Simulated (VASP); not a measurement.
These are PBE GGA with spin-orbit coupling, VASP's PBE PAW potentials (set 64) (plane waves; VASP 6.6.1) values and carry that method's errors.

The input files of a VASP run:

**KPOINTS**
```
Regular mesh
0
gamma
 6 6 6
```

**POSCAR**
```
HgSe
1
    0.0000000000     3.0287520000     3.0287520000
    3.0287520000     0.0000000000     3.0287520000
    3.0287520000     3.0287520000     0.0000000000
Hg Se
1 1
Direct
  0.0000000000   0.0000000000   0.0000000000
  0.2500000000   0.2500000000   0.2500000000
```

### INCAR
```
# general
SYSTEM        = HgSe
PREC          = Accurate
ENCUT         = 300
LREAL         = .FALSE.
LASPH         = .TRUE.

# electronic loop
EDIFF         = 1E-6
NELM          = 100
ALGO          = Normal
LMAXMIX       = 6

# smearing
ISMEAR        = -1
SIGMA         = 0.02

# functional
GGA           = PE
GGA_COMPAT    = .FALSE.

# spin
MAGMOM        = 6*0.0
LSORBIT       = .TRUE.
LNONCOLLINEAR = .TRUE.

# ions
ISIF          = 2

# output
LWAVE         = .FALSE.
LCHARG        = .FALSE.
LORBIT        = 11
```

POTCAR, in this order: Hg Se (PBE.64 set). Program: vasp_ncl.

Task: What will the output report for the number of irreducible k-points (NKPTS), largest plane-wave count, number of space-group operations, FFT grid (NGX, NGY, NGZ)?

Result: 
```yaml
number of irreducible k-points (NKPTS): 22
largest_plane_wave_count: 1324
number_of_space_group_operations: 24
FFT grid (NGX, NGY, NGZ): 24 × 24 × 24
```

The structure is a typed HgSe crystal (F-43m). The cell was not relaxed at this level. The run is one of a series of settings (GGA_COMPAT = .FALSE., LNONCOLLINEAR = .TRUE., LSORBIT = .TRUE., MAGMOM = 0.0 0.0 0.0 0.0 0.0 0.0, program vasp_ncl against the base run), some of them coarse on purpose.
